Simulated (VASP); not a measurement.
Write the native input for VASP 6.6.1 that does the following.

| Quantity | Value |
| --- | --- |
| Task | single point |
| Functional | r2SCAN |
| Potentials or basis | VASP PAW PBE potentials, release 64 (Tb, O) |
| Cutoff | 520 eV |
| k mesh | 7 × 7 × 4 |
| Occupations | gaussian, width 0.05 eV |
| Spin | collinear spin, antiferromagnetic start |
| Starting moments | [6.0, -6.0, 0.0, 0.0] μB |
| Supercell matrix | [1, 0, 0, 0, 1, 0, 0, 0, 2] |
| Further INCAR settings | ALGO = Normal; EDIFF = 1e-06 |

The structure of TbO lies in POSCAR:

```
TbO
1.0
    2.7838380500      0.0000000000      0.0000000000
    0.0000000000      2.7838380500      0.0000000000
    0.0000000000      0.0000000000      5.5676761000
Tb O
2 2
Direct
    0.0000000000      0.0000000000      0.0000000000
    0.0000000000      0.0000000000      0.5000000000
    0.5000000000      0.5000000000      0.2500000000
    0.5000000000      0.5000000000      0.7500000000
```

The cell comes from a database or a generator and needn't be the stable form of this composition.

The input as run:

INCAR

```
PREC = Accurate
ENCUT = 520
EDIFF = 1E-6
ISMEAR = 0
SIGMA = 0.05
LREAL = False
LASPH = True
NELM = 100
ALGO = Normal
ISIF = 2
LWAVE = False
LCHARG = False
ISPIN = 2
MAGMOM = 6 -6 0 0
LORBIT = 11
LMAXMIX = 6
METAGGA = R2SCAN
LMIXTAU = True
```

KPOINTS

```
Automatic mesh
0
Gamma
  7 7 4
```

Potentials or basis: VASP PAW PBE potentials, release 64 (Tb, O).

The run is started by

```bash
$ cat potpaw_PBE.64/Tb/POTCAR potpaw_PBE.64/O/POTCAR > POTCAR
$ mpirun -np 1 vasp_std > vasp.out
```

Results of the run:

```
Pressure                                              : 44.6 GPa
Band gap on the k mesh                                : none (metal or under the smearing width)
Net moment                                            : 0.00 μB per cell
Site moments                                          : Tb +5.55, -5.55; O +0.00 μB
Valence electrons inside the program's atomic spheres : Tb 16.74; O 5.12
```

Caveat: the magnetic or orbital state may not be the lowest; the pressure on the cell as given is tens of GPa; the PAW data sets were made with another functional, which shifts forces and pressure a little; spin-orbit coupling is left out, which moves the levels of the heavy elements; without U or exact exchange the f levels are misplaced, which can close gaps and shift moments and volumes.

It took 6.5 min on 1 thread of Intel(R) Xeon(R) 6975P-C (Granite Rapids), with other jobs on the host, peak memory 0.25 GiB.
